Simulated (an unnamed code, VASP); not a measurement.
## ZrTeSe: VASP beside the unnamed code

Wanted: the spread between two codes on one cell, functional and k mesh. Of the first pair: The structure shown is the start of the unnamed-code relaxation below; VASP solves that cell, so the two are compared at the walk's first step.

Method: plane waves, with VASP 6.6.1 beside it; PBEsol, in the unnamed code.

**1. Set-up**

The cell holds 3 atoms: 1 Zr, 1 Se and 1 Te. Its edges and angles: a = 3.804 Å, b = 3.804 Å, c = 30.000 Å, α = 90.0°, β = 90.0°, γ = 120.0°. Vacuum lies along c.

**2. The unnamed code: relaxation, PBEsol**

The unnamed code runs on its PAW soft_1 files.

The two programs are compared at the cell with which this relaxation starts, whose forces are those of its first step.

The input, input.yaml:

```yaml
crystal:
  lattice:
    - [3.8042570838, 0.0, 0.0]
    - [-1.9021285419, 3.2945832771, 0.0]
    - [0.0, 0.0, 30.0]
  atoms:
    - { symbol: Zr, position: [0.0, 0.0, 0.3367010154] }
    - { symbol: Se, position: [0.3333333333, 0.6666666667, 0.3864507677] }
    - { symbol: Te, position: [0.6666666667, 0.3333333333, 0.2735148835] }
  periodic: [true, true, false]
kpoints:
  mp_grid: { grid: [12, 12, 1] }
hamiltonian:
  xc: pbesol
  pseudopotentials: { kind: paw, paw: { folder: soft_1 }, xc_functional: pbe }
scf:
  occupations: { method: gaussian, width: 0.1 }
output:
  forces: true
  stress: true
  eigenvalues: true
  write_density: true
  write_potential: true
  elf: true
  volumetric_format: npy
relax:
  adjacent_minimum: "off"
  f_tol: 0.005
  max_steps: 80
  cell: { stress_2d_tol: 0.02 }
```

Run with:

```console
dft run input.yaml --threads 4 --pin off --max-ram 16384MiB --backend cpu --events-out ev --progress --plain --runs-dir out
```

Numbers of over 12 decimals in the logs are rounded to 6 here.

What it wrote:

```text
Engine: dft, aarch64-unknown-linux-gnu
Pseudopotentials: kind: paw
Pseudopotential: Zr, paw, valence charge 12, recommended cutoff 420 eV (normal), soft_1/Zr.paw
Pseudopotential: Se, paw, valence charge 16, recommended cutoff 420 eV (normal), soft_1/Se.paw
Pseudopotential: Te, paw, valence charge 16, recommended cutoff 420 eV (normal), soft_1/Te.paw
Functional definition: PBEsol
  exchange = pbesol_x
  correlation = pbesol_c
Crystal: 3 atoms, lattice volume = 376.003 Å³
Basis set: ecut = 420 eV, 7313 PW (Γ), exchange–correlation on 54×54×432 points (8 copies of the dense FFT grid, shifted against one another)
Bands: 27, of which v1, the nominal top of the filled ones, is band 22 counted from 1 (21 counted from 0)
Symmetry: 6 space group operations
Space group: P3m1 (ITA 156), of the structure as read, at distance tolerance 7.2e-5 Å
k-points: 19 of 144 (time reversal used)
Non-local potential: Zr, projectors of the file, l = 0: 3, l = 1: 2, l = 2: 2, l = 3: 1
Non-local potential: Se, projectors of the file, l = 0: 2, l = 1: 2, l = 2: 3, l = 3: 1
Non-local potential: Te, projectors of the file, l = 0: 2, l = 1: 2, l = 2: 2, l = 3: 1
PAW form: soft (Blöchl's): semilocal exchange-correlation on the pseudo side does not see the compensation charge
PAW frozen core: Zr, regenerated for the run's functional, and the local potential with it (the file was generated under x = pbe(κ = 0.804, μ = 0.219515), c = pbe(β = 0.066725))
PAW frozen core: Se, regenerated for the run's functional, and the local potential with it (the file was generated under x = pbe(κ = 0.804, μ = 0.219515), c = pbe(β = 0.066725))
PAW frozen core: Te, regenerated for the run's functional, and the local potential with it (the file was generated under x = pbe(κ = 0.804, μ = 0.219515), c = pbe(β = 0.066725))
PAW one-centre angular grid: Zr, 590 points (default); XC on 64 Gauss nodes
PAW one-centre angular grid: Se, 590 points (default); XC on 64 Gauss nodes
PAW one-centre angular grid: Te, 590 points (default); XC on 64 Gauss nodes
Initial density: superposition of atomic densities (neutral atoms: chi_scale 0, normalization atom)
Initial wavefunctions: pseudopotential atomic-orbital guess
Functional: x = pbesol(κ = 0.804, μ = 0.123457), c = pbesol(β = 0.046)
SCF iter   1: F=—  HF=-16458.117279 eV  |F-HF|=—  |Δ(HF+E_count)|=         —  Δρ=1.41e-2  dr2=1.40e0  ethr=3.10e-3  ⟨swp⟩=14.6  Hψ=3704  notcnv=0
preconditioner: auto → LDOS  [metal: Δε(μ)=0.109 eV  Ē_g=7.747 eV  σ=0.100 eV  W_gap=0.50  n_scr=24 (ndim 8)  ℏωp=7.7 eV  f_vac=0.750  D(μ)=0.79/eV (n_scr^D=4)  β→1.0]
SCF iter   2: F=—  HF=-16458.266842 eV  |F-HF|=—  |Δ(HF+E_count)|=   1.50e-1  Δρ=1.17e-2  dr2=2.93e0  ethr=3.10e-3  ⟨swp⟩=5.3  Hψ=1594  notcnv=0  defer=13
SCF iter   3: F=—  HF=-16457.744111 eV  |F-HF|=—  |Δ(HF+E_count)|=   5.23e-1  Δρ=2.64e-3  dr2=1.16e-1  ethr=3.10e-3  ⟨swp⟩=4.3  Hψ=1225  notcnv=0  defer=13
SCF iter   4: F=—  HF=-16457.728418 eV  |F-HF|=—  |Δ(HF+E_count)|=   1.57e-2  Δρ=9.67e-4  dr2=6.01e-3  ethr=2.64e-4  ⟨swp⟩=2.4  Hψ=858  notcnv=0  defer=13
SCF iter   5: F=—  HF=-16457.727104 eV  |F-HF|=—  |Δ(HF+E_count)|=   1.31e-3  Δρ=1.94e-4  dr2=1.64e-4  ethr=1.37e-5  ⟨swp⟩=3.4  Hψ=950  notcnv=0  defer=13
SCF iter   6: F=—  HF=-16457.727166 eV  |F-HF|=—  |Δ(HF+E_count)|=   6.18e-5  Δρ=5.37e-5  dr2=1.72e-5  ethr=3.73e-7  ⟨swp⟩=2.7  Hψ=1003  notcnv=0  defer=13
SCF iter   7: F=—  HF=-16457.727243 eV  |F-HF|=—  |Δ(HF+E_count)|=   7.68e-5  Δρ=1.43e-5  dr2=6.94e-7  ethr=3.91e-8  ⟨swp⟩=3.0  Hψ=1046  notcnv=0  defer=13
iter 8 did not close the SCF: its close was put off until two iterations running show no level that it waits for move by more than its bar (scf_convergence_deferred on its scf_iter line)
SCF iter   8: F=-16457.727245 eV  HF=-16457.727245 eV  |F-HF|=1.97e-7  |Δ(HF+E_count)|=   2.22e-6  Δρ=3.68e-6  dr2=3.85e-8  ethr=2.27e-10  ⟨swp⟩=25.8  Hψ=5651  notcnv=0
iter 9 did not close the SCF: its close was put off until two iterations running show no level that it waits for move by more than its bar (scf_convergence_deferred on its scf_iter line)
[...]
SCF 1 converged in 10 iterations: F = -16457.727245 eV  dr2 = 1.40e-10
  greatest PAW one-centre occupation: 1.000 electrons in one spin orbital (limit 2), on the Se atom at site 1 (counted from 0), in its partial waves of l = 2
[...]
Crystal: 3 atoms, lattice volume = 376.569 Å³
[...]
preconditioner: auto → LDOS  [metal: Δε(μ)=0.030 eV  Ē_g=7.452 eV  σ=0.100 eV  W_gap=0.17  n_scr=24 (ndim 8)  ℏωp=7.7 eV  f_vac=0.758  D(μ)=1.20/eV (n_scr^D=6)  β→1.0]
[...]
SCF iter   4: F=—  HF=-16457.727273 eV  |F-HF|=—  |Δ(HF+E_count)|=   7.66e-5  Δρ=1.11e-6  dr2=7.05e-9  ethr=2.32e-11  ⟨swp⟩=15.4  Hψ=5177  notcnv=0
SCF iter   5: F=-16457.727273 eV  HF=-16457.727273 eV  |F-HF|=2.51e-9  |Δ(HF+E_count)|=   2.65e-8  Δρ=3.55e-7  dr2=7.06e-10  ethr=1.60e-11  ⟨swp⟩=10.4  Hψ=3976  notcnv=0
SCF 3 converged in 5 iterations: F = -16457.727273 eV  dr2 = 7.06e-10
relax step   3: F+E_penalty+E_count = -16457.72727275 eV  Δ(F+E_penalty+E_count) = -1.720e-5 eV  max|allowed force component| = 2.893e-3 eV/Å  Δτ_max = 0.0008 Å  P = +0.019 N/m  Ω = 376.569 Å³  energy of the carried Pulay correction = -1.383e-5 eV  fix = [c, alpha, beta]  reactions: c +0.000 N/m  (5 SCF iters, dr2 threshold 1.02e-8 eV, accepted)
Initial wavefunctions: pseudopotential atomic-orbital guess (no wavefunctions were taken with the density)
iter 1 solved again at ethr=1.41e-7 eV; its pass at ethr=3.10e-3 eV (dr2=6.21e-5 eV) is discarded
SCF iter   1: F=—  HF=-16457.725733 eV  |F-HF|=—  |Δ(HF+E_count)|=         —  Δρ=4.97e-5  dr2=1.99e-7  ethr=1.41e-7  ⟨swp⟩=7.3  Hψ=5628  notcnv=0
preconditioner: auto → LDOS  [metal: Δε(μ)=0.030 eV  Ē_g=7.451 eV  σ=0.100 eV  W_gap=0.17  n_scr=24 (ndim 8)  ℏωp=7.7 eV  f_vac=0.758  D(μ)=1.20/eV (n_scr^D=6)  β→1.0]
SCF iter   2: F=—  HF=-16457.727286 eV  |F-HF|=—  |Δ(HF+E_count)|=   1.55e-3  Δρ=9.62e-7  dr2=2.26e-8  ethr=4.52e-10  ⟨swp⟩=4.7  Hψ=1290  notcnv=0
SCF iter   3: F=—  HF=-16457.727286 eV  |F-HF|=—  |Δ(HF+E_count)|=   2.77e-7  Δρ=1.05e-6  dr2=3.18e-8  ethr=5.13e-11  ⟨swp⟩=3.1  Hψ=932  notcnv=0
SCF iter   4: F=—  HF=-16457.727286 eV  |F-HF|=—  |Δ(HF+E_count)|=   2.13e-7  Δρ=2.85e-7  dr2=1.50e-9  ethr=5.13e-11  ⟨swp⟩=2.5  Hψ=703  notcnv=0
SCF iter   5: F=—  HF=-16457.727286 eV  |F-HF|=—  |Δ(HF+E_count)|=   5.19e-8  Δρ=8.13e-8  dr2=1.19e-10  ethr=3.41e-12  ⟨swp⟩=3.3  Hψ=991  notcnv=0
SCF iter   6: F=—  HF=-16457.727286 eV  |F-HF|=—  |Δ(HF+E_count)|=   6.89e-9  Δρ=1.95e-8  dr2=3.34e-12  ethr=1.00e-12  ⟨swp⟩=1.8  Hψ=607  notcnv=0
SCF iter   7: F=-16457.727286 eV  HF=-16457.727286 eV  |F-HF|=7.28e-11  |Δ(HF+E_count)|=  3.38e-10  Δρ=7.30e-9  dr2=3.77e-13  ethr=1.00e-12  ⟨swp⟩=14.1  Hψ=3367  notcnv=0
SCF 4 converged in 7 iterations: F = -16457.727286 eV  dr2 = 3.77e-13
relax step   4: F+E_penalty+E_count = -16457.72728615 eV  Δ(F+E_penalty+E_count) = -1.340e-5 eV  max|allowed force component| = 2.891e-3 eV/Å  Δτ_max = 0.0000 Å  P = +0.019 N/m  Ω = 376.569 Å³  fix = [c, alpha, beta]  reactions: c +0.000 N/m  stress off target by 1.92e-2 N/m on what of the cell is left free  SCF on the basis re-selected at this cell (its energy is not comparable with the rows above)  (7 SCF iters)
basis re-selected at this cell: Δ(F+E_penalty+E_count) = -1.340e-5 eV, ΔP = -0.000 N/m vs the last step (what re-selecting the basis moved, of the pressure what is left beyond the Pulay correction that the steps carried, after the strain that the cell walked since its last selection, with what the two solves' SCF thresholds leave and, on support functions, any second-order correction that the steps lacked; it is no m [...]
WARN: The output density's exchange-correlation potential varies sharply where the density is thin. Do not read a vacuum level from v_tot or v_xc, or from such a field of the output density. On a cell that repeats whose density bears no net charge and no dipole along the vacuum's axis use v_es (v_loc + v_h of the components); under efield.dipole_correction with no amplitude use v_es + v_field, which holds any externa [...]
SCF converged after 7 iterations
Free energy (F): -16457.727286 eV
Harris-Foulkes:  -16457.727286 eV  (|F-HF|=7.28e-11)
Internal energy: -16457.721267 eV  (E = F + TS)
E sigma→0 (E₀):  -16457.724277 eV
Entropy (-TS):   -0.006019 eV (-2.006 meV/atom)
Fermi energy:    -4.947749 eV
--- Per-component energies (eV) ---
  E_band       = -1398.292282
  E_kinetic    = 599.846478
  E_local      = -85081.460654  (includes V_loc(G=0)·N_el)
  E_nonlocal   = -208.717393
  E_hartree    = 42174.696691
  E_xc         = -359.981615
  E_vxc        = -374.856079  (∫ρ·V_xc dr)
  E_paw        = -9590.513472  (= ΣΔE_a)
  E_vpaw       = -682.497673  (= ΣTr[D̂ρ^β])
  E_aug_tail   = -0.000305  (compensation charges beyond the density's cutoff)
  E_ewald      = 36006.860019
  E_core_change = 1.548984  (= ΣΔE_core)
  E_smearing   = -0.006019  (= −TS)
  E_closure    = -0.000000  (closes the sum)
  Σ components = -16457.727286   (vs F -16457.727286, Δ=0.00e0)
--- Forces (eV/Å), atoms counted from 1 ---
  atom   1  Zr    -0.00000000    -0.00000000    -0.00079888
  atom   2  Se    -0.00000000    -0.00000000     0.00289135
  atom   3  Te     0.00000000     0.00000000    -0.00209238
  max |Σ_I F_I| component: 9.26e-8 eV/Å
--- 2D stress c σ (N/m, compression-positive) ---
        0.019242      -0.000000      -0.000000
       -0.000000       0.019242      -0.000000
       -0.000000      -0.000000       0.000000
  P = ½ c Tr σ = 0.0192 N/m
--- Band table (eV; the first three rows and the last of 19) ---
  k-point 0: bands = [... 18 lower, -7.6676, -6.6482, -4.5415, -4.5415, -4.2073, -4.2073, -3.7944, -1.0400, ... 1 higher]
  k-point 1: bands = [... 18 lower, -7.6443, -6.4471, -5.3243, -4.9616, -4.1108, -3.7754, -3.5290, -1.3499, ... 1 higher]
  k-point 2: bands = [... 18 lower, -7.5968, -6.5813, -6.0973, -5.4108, -4.2812, -3.3114, -3.2354, -1.7852, ... 1 higher]
  k-point 18: bands = [... 18 lower, -8.6313, -7.5076, -7.4713, -7.1731, -3.3664, -3.1356, -3.0567, -1.2908, ... 1 higher]
--- Relaxed structure (3 steps of the walk, 3 accepted, 1 SCFs on fresh bases) ---
  F+E_penalty+E_count = -16457.72728615 eV   max|allowed force component| = 2.891e-3 eV/Å   (the final SCF, on the basis selected at the relaxed cell)
  cell:  # Å, volume = 376.5694 Å³
    - [3.807120, 1.059595580649277e-19, 0]
    - [-1.903560, 3.297063, 0]
    - [0, 0, 30.0]
  atoms:
    - { symbol: Zr, position: [0, 0, 0.336702] }
    - { symbol: Se, position: [0.333333, 0.666667, 0.386355] }
    - { symbol: Te, position: [0.666667, 0.333333, 0.273609] }
```

Wall time 35 s (4 threads of Arm Neoverse V1, shared host); peak memory 0.77 GiB.

**3. VASP: single point, PBEsol, start cell, pair 1**

The same cell, functional, mesh and smearing now go to VASP, with its own data sets.

Lines of VASP's logs that name or quote its potential files are left out.

The input, INCAR:

```
SYSTEM = ZrTeSe
PREC = Accurate
ENCUT = 400
EDIFF = 1E-06
NELM = 120
ISMEAR = 0
SIGMA = 0.1
LREAL = .FALSE.
ALGO = Normal
GGA = PS
NBANDS = 18
LASPH = .TRUE.
LORBIT = 11
LWAVE = .FALSE.
LCHARG = .FALSE.
ISIF = 2
LDIPOL = .TRUE.
IDIPOL = 3
DIPOL = 0.5 0.5 0.332
LVHAR = .TRUE.
GGA_COMPAT = .FALSE.
NELMDL = -8
KPAR = 2
```

The input, POSCAR:

```
ZrTeSe
1.0
    3.8042570000      0.0000000000      0.0000000000
   -1.9021290000      3.2945830000      0.0000000000
    0.0000000000      0.0000000000     30.0000000000
Zr Se Te
1 1 1
Direct
    0.0000000000      0.0000000000      0.3367010000
    0.3333334715      0.6666667678      0.3864507667
    0.6666667913      0.3333332322      0.2735149000
```

The input, KPOINTS:

```
Automatic mesh
0
Gamma
12 12 1
0 0 0
```

Potentials, in the order of the species: Zr_sv, Se and Te (PBE family, release 64).

Run with:

```console
mpirun -np 2 vasp_std
```

What it wrote:

```text
[banner, memory and clock lines left out]
running    2 mpi-ranks, on    1 nodes
 distrk:  each k-point on    1 cores,    2 groups
 distr:  one band on    1 cores,    1 groups

 POSCAR found type information on POSCAR ZrSeTe
 POSCAR found :  3 types and       3 ions
|                                                                             |
|               ----> ADVICE to this user running VASP <----                  |
|                                                                             |
|     You enforced a specific xc type in the INCAR file but a different       |
|     [... a line on the potential file left out ...]
|     I HOPE YOU KNOW WHAT YOU ARE DOING!                                     |
|                                                                             |

 LDA part: xc-table for (Slater+PW92), standard interpolation
 POSCAR, INCAR and KPOINTS ok, starting setup
 FFT: planning ... GRIDC
 FFT: planning ... GRID_SOFT
 FFT: planning ... GRID
 WAVECAR not read
 entering main loop
       N       E                     dE             d eps       ncg     rms          rms(c)
DAV:   1     0.132042278067E+03    0.13204E+03   -0.90495E+03   916   0.783E+02
DAV:   2    -0.464879609633E+01   -0.13669E+03   -0.13403E+03   924   0.187E+02
DAV:   3    -0.206671426298E+02   -0.16018E+02   -0.15934E+02  1314   0.557E+01
DAV:   4    -0.209691170779E+02   -0.30197E+00   -0.30097E+00   950   0.878E+00
DAV:   5    -0.209868873562E+02   -0.17770E-01   -0.17760E-01  1126   0.157E+00
DAV:   6    -0.209870913429E+02   -0.20399E-03   -0.20392E-03   976   0.204E-01
DAV:   7    -0.209870994461E+02   -0.81033E-05   -0.81025E-05  1096   0.313E-02
DAV:   8    -0.209870995611E+02   -0.11496E-06   -0.11530E-06   894   0.463E-03    0.136E+01
DAV:   9    -0.198364212823E+02    0.11507E+01   -0.49845E+00   756   0.114E+01    0.621E+00
DAV:  10    -0.197405791154E+02    0.95842E-01   -0.11700E+00   900   0.464E+00    0.236E+00
DAV:  11    -0.197077942918E+02    0.32785E-01   -0.26334E-01   958   0.241E+00    0.876E-01
DAV:  12    -0.197061908844E+02    0.16034E-02   -0.15696E-02   916   0.785E-01    0.311E-01
DAV:  13    -0.197049575355E+02    0.12333E-02   -0.31205E-03  1018   0.383E-01    0.131E-01
DAV:  14    -0.197046574190E+02    0.30012E-03   -0.85396E-04   992   0.157E-01    0.750E-02
[...]
DAV:  20    -0.197052886552E+02   -0.80857E-04   -0.41207E-06   908   0.735E-03    0.279E-03
DAV:  21    -0.197053069962E+02   -0.18341E-04   -0.82333E-07   816   0.331E-03    0.107E-03
DAV:  22    -0.197053289949E+02   -0.21999E-04   -0.11525E-06   762   0.313E-03    0.149E-03
DAV:  23    -0.197053336876E+02   -0.46927E-05   -0.60357E-08   664   0.105E-03    0.622E-04
DAV:  24    -0.197053431479E+02   -0.94604E-05   -0.40867E-07   678   0.149E-03    0.317E-04
DAV:  25    -0.197053448248E+02   -0.16768E-05   -0.23411E-08   646   0.450E-04    0.259E-04
DAV:  26    -0.197053470711E+02   -0.22463E-05   -0.46562E-08   656   0.558E-04    0.156E-04
DAV:  27    -0.197053473874E+02   -0.31639E-06   -0.41867E-09   596   0.243E-04
   1 F= -.19705347E+02 E0= -.19702303E+02  d E =-.608955E-02
```

From OUTCAR (step 3):

```text
ion  position               nearest neighbor table
   1  0.000  0.000  0.337-   2 2.66   2 2.66   2 2.66   3 2.90   3 2.90   3 2.90
   2  0.333  0.667  0.386-   1 2.66   1 2.66   1 2.66
   3  0.667  0.333  0.274-   1 2.90   1 2.90   1 2.90

  LATTYP: Found a hexagonal cell.
 ALAT       =     3.8042570000
 C/A-ratio  =     7.8859025560

 Subroutine GETGRP returns: Found  6 space group operations
 (whereof  6 operations were pure point group operations)

The static configuration has the point symmetry C_3v.

 Found     19 irreducible k-points:

   k-points           NKPTS =     19   k-points in BZ     NKDIM =     19   number of bands    NBANDS=     18

   dimension x,y,z NGX =    28 NGY =   28 NGZ =  196
   dimension x,y,z NGXF=    56 NGYF=   56 NGZF=  392

   ENCUT  =  400.0 eV  29.40 Ry    5.42 a.u.   6.20  6.20 48.92*2*pi/ulx,y,z

   NELECT =      24.0000    total number of electrons

 k-points in reciprocal lattice and weights: Automatic mesh
   0.00000000  0.00000000  0.00000000       0.007
   0.08333333  0.00000000  0.00000000       0.042
   0.16666667 -0.00000000  0.00000000       0.042
   0.25000000  0.00000000  0.00000000       0.042
   0.33333333  0.00000000  0.00000000       0.042
   0.41666667  0.00000000  0.00000000       0.042
   0.50000000  0.00000000  0.00000000       0.021
   0.08333333  0.08333333  0.00000000       0.042
   0.16666667  0.08333333  0.00000000       0.083
[...]
0.33333333  0.25000000  0.00000000       0.083
   0.33333333  0.33333333  0.00000000       0.014

 dipolmoment           0.000000      0.000000      0.002145 electrons x Angstroem

 average (electrostatic) potential at core
       1 -86.8183       2 -60.6008       3 -96.2681

 E-fermi :  -2.6068

 k-point     1 :       0.0000    0.0000    0.0000
  band No.  band energies     occupation
    ...
      6     -13.9414      2.00000
      7      -7.1042      2.00000
      8      -5.3173      2.00000
      9      -5.3173      2.00000
     10      -4.3120      2.00000
     11      -2.1896      0.00000
     12      -2.1896      0.00000
     13      -1.8631      0.00000
     14      -1.8631      0.00000
     15      -1.4584      0.00000
    ...

 k-point     2 :       0.0833    0.0000    0.0000
  band No.  band energies     occupation
    ...
      8      -5.5785      2.00000
      9      -5.2940      2.00000
     10      -4.1085      2.00000
     11      -2.9768      2.00000
     12      -2.6135      1.07554
     13      -1.7674      0.00000
     14      -1.4275      0.00000
     15      -1.1900      0.00000
     16       0.9962      0.00000
     17       1.4545      0.00000
    ...

 k-point     3 :       0.1667   -0.0000    0.0000
  band No.  band energies     occupation
    ...
      8      -6.0042      2.00000
      9      -5.2466      2.00000
     10      -4.2407      2.00000
     11      -3.7538      2.00000
     12      -3.0639      2.00000
     13      -1.9398      0.00000
     14      -0.9628      0.00000
     15      -0.8958      0.00000
     16       0.5587      0.00000
     17       1.3539      0.00000
    ...

  Total        0.0479083      0.0479083      0.0191240     -0.0000000      0.0000000     -0.0000000
  in kB        0.2041406      0.2041406      0.0814886     -0.0000000      0.0000000     -0.0000000
  external PRESSURE =       0.1632566 kB  Pullay stress =       0.0000000 kB

  energy-cutoff  :      400.00
  volume of cell :      376.00
      direct lattice vectors                 reciprocal lattice vectors
     3.804257000  0.000000000  0.000000000     0.262863419  0.151764315  0.000000000
    -1.902129000  3.294583000  0.000000000     0.000000000  0.303528550  0.000000000
     0.000000000  0.000000000 30.000000000     0.000000000  0.000000000  0.033333333

 POSITION                                       TOTAL-FORCE (eV/Angst)
 -----------------------------------------------------------------------------------
      0.00000      0.00000     10.10103         0.000000     -0.000000     -0.001960
     -0.00000      2.19639     11.59352         0.000000     -0.000000      0.019303
      1.90213      1.09819      8.20545        -0.000000      0.000000     -0.017343
 -----------------------------------------------------------------------------------
    total drift:                               -0.000311     -0.000020      0.000056

  FREE ENERGIE OF THE ION-ELECTRON SYSTEM (eV)
  ---------------------------------------------------
  free  energy   TOTEN  =       -19.7053473874 eV

  energy  without entropy=      -19.6992578395  energy(sigma->0) =      -19.70230261

 vacuum level on the upper side and lower side of the slab         2.357         2.326

 total charge
# of ion       s       p       d       tot
------------------------------------------
    1        2.170   5.997   1.536   9.703
    2        1.462   2.404   0.030   3.896
    3        1.382   2.019   0.032   3.433
--------------------------------------------------
tot          5.014  10.421   1.598  17.032

[... 3 further parts left out ...]
```

The run ends at a pressure of 0.02 GPa, with forces up to 0.019 eV/Å.

**4. Comparison**

Known differences besides the potentials themselves: the unnamed code cuts the interaction across the vacuum, VASP repeats the sheet with a dipole correction (LDIPOL); the data sets hold 44 valence electrons in the unnamed code (on its PAW soft_1 files) and 24 in VASP; the cutoff is 420 eV in the unnamed code and 400 eV in VASP; the unnamed code makes its cores anew for this functional, VASP keeps those of its PBE data sets. Total energies have different zeros and are not compared.

The largest component of a force difference here is 27 meV/Å. Where the cell holds vacuum, a pressure given here is an average over it and none of the material.

(Part 1 of 2 ends here.)

[Lines on the potential files, build, host, timing and source positions are cut from VASP's logs without a mark.]

[Logs are printed without paths, hosts, clocks, repeated set-up lines and the standing remarks that a program may print on its own settings, such as how far it seeks lower states.]

[Hosts, paths, dates, database ids (printed as entryN), source tags and the programs' standing remarks are cut or masked in the printed files.]

[VASP runs that did not converge can be left out without a line of their own.]
